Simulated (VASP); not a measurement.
Output of a VASP run:

**OSZICAR**
```
       N       E                     dE             d eps       ncg     rms          rms(c)
DAV:   1     0.155364078707E+03    0.15536E+03   -0.10523E+04   768   0.113E+03
DAV:   2    -0.107603485060E+02   -0.16612E+03   -0.16373E+03  1040   0.284E+02
DAV:   3    -0.181349960962E+02   -0.73746E+01   -0.73656E+01  1400   0.590E+01
DAV:   4    -0.182386630667E+02   -0.10367E+00   -0.10365E+00  1048   0.656E+00
DAV:   5    -0.182429201029E+02   -0.42570E-02   -0.42570E-02  1240   0.913E-01    0.143E+01
DAV:   6    -0.158130078261E+02    0.24299E+01   -0.11307E+01   944   0.173E+01    0.748E+00
DAV:   7    -0.157755247705E+02    0.37483E-01   -0.61221E-01  1128   0.481E+00    0.382E+00
DAV:   8    -0.157789561339E+02   -0.34314E-02   -0.11149E-01  1080   0.223E+00    0.646E-01
DAV:   9    -0.157803497191E+02   -0.13936E-02   -0.12816E-02  1048   0.782E-01    0.495E-01
DAV:  10    -0.157807327625E+02   -0.38304E-03   -0.14086E-03  1128   0.304E-01    0.162E-01
DAV:  11    -0.157807230795E+02    0.96830E-05   -0.14308E-04   912   0.738E-02    0.574E-02
DAV:  12    -0.157807431737E+02   -0.20094E-04   -0.51790E-05  1080   0.533E-02    0.281E-02
DAV:  13    -0.157807428074E+02    0.36633E-06   -0.12451E-06   816   0.687E-03
   1 F= -.15780743E+02 E0= -.15780743E+02  d E =-.965363E-11
```

### OUTCAR
```
------------------------ aborting loop because EDIFF is reached ----------------------------------------
  FORCE on cell =-STRESS in cart. coord.  units (eV):
  Direction    XX          YY          ZZ          XY          YZ          ZX
  --------------------------------------------------------------------------------------
  Total       -1.8937084     -1.8937083     -1.7426191     -0.0000000     -0.0000000     -0.0000000
  in kB      -42.3455114    -42.3455104    -38.9669797     -0.0000000     -0.0000000     -0.0000000
  external PRESSURE =     -41.2193339 kB  Pullay stress =       0.0000000 kB
  volume of cell :       71.65
      direct lattice vectors                 reciprocal lattice vectors
     1.866600000 -3.233046000  0.000000000     0.267866710 -0.154652919  0.000000000
     1.866600000  3.233046000  0.000000000     0.267866710  0.154652919  0.000000000
     0.000000000  0.000000000  5.936400000     0.000000000  0.000000000  0.168452261
 POSITION                                       TOTAL-FORCE (eV/Angst)
 -----------------------------------------------------------------------------------
      0.00000      0.00000      0.00000        -0.000000     -0.000000      0.000000
      1.86660      1.07768      1.48410         0.000000      0.000000     -0.533533
      1.86660     -1.07768      4.45230        -0.000000      0.000000      0.533533
 -----------------------------------------------------------------------------------
    total drift:                               -0.000000      0.000000      0.000000
  FREE ENERGIE OF THE ION-ELECTRON SYSTEM (eV)
  ---------------------------------------------------
  free  energy   TOTEN  =       -15.7807428074 eV

  energy  without entropy=      -15.7807428074  energy(sigma->0) =      -15.78074281
```
(Selected blocks of OUTCAR.)

**POSCAR**
```
ZrS2
1
    1.8666000000    -3.2330460000     0.0000000000
    1.8666000000     3.2330460000     0.0000000000
    0.0000000000     0.0000000000     5.9364000000
Zr S
1 2
Direct
  0.0000000000   0.0000000000   0.0000000000
  0.3333330000   0.6666670000   0.2500000000
  0.6666670000   0.3333330000   0.7500000000
```

Q: Reconstruct the remaining input files.

A: This is not unique; one that fits is the input of the run itself, optB88-vdW, plane waves, VASP's PBE PAW potentials (set 64).

### KPOINTS
```
Automatic mesh
0
gamma
 6 6 4
0 0 0
```

INCAR:
```
SYSTEM = ZrS2
PREC = Accurate
ENCUT = 400
EDIFF = 1E-6
NELM = 100
ALGO = Normal
LREAL = .FALSE.
LASPH = .TRUE.
ISMEAR = 0
SIGMA = 0.05
GGA = BO
LMAXMIX = 4
LWAVE = .FALSE.
LCHARG = .FALSE.
ISIF = 2
PARAM1 = 0.1833333333
PARAM2 = 0.22
LUSE_VDW = .TRUE.
AGGAC = 0.0
```

POTCAR, in this order: Zr_sv S (PBE.64 set). Program: vasp_std.

The compound is ZrS2 in the 1T layered structure. The cell was not relaxed at this level. The run is one of a series of settings (AGGAC = 0.0, GGA = BO, LUSE_VDW = .TRUE., PARAM1 = 0.1833333333, PARAM2 = 0.22 against the base run), some of them coarse on purpose.
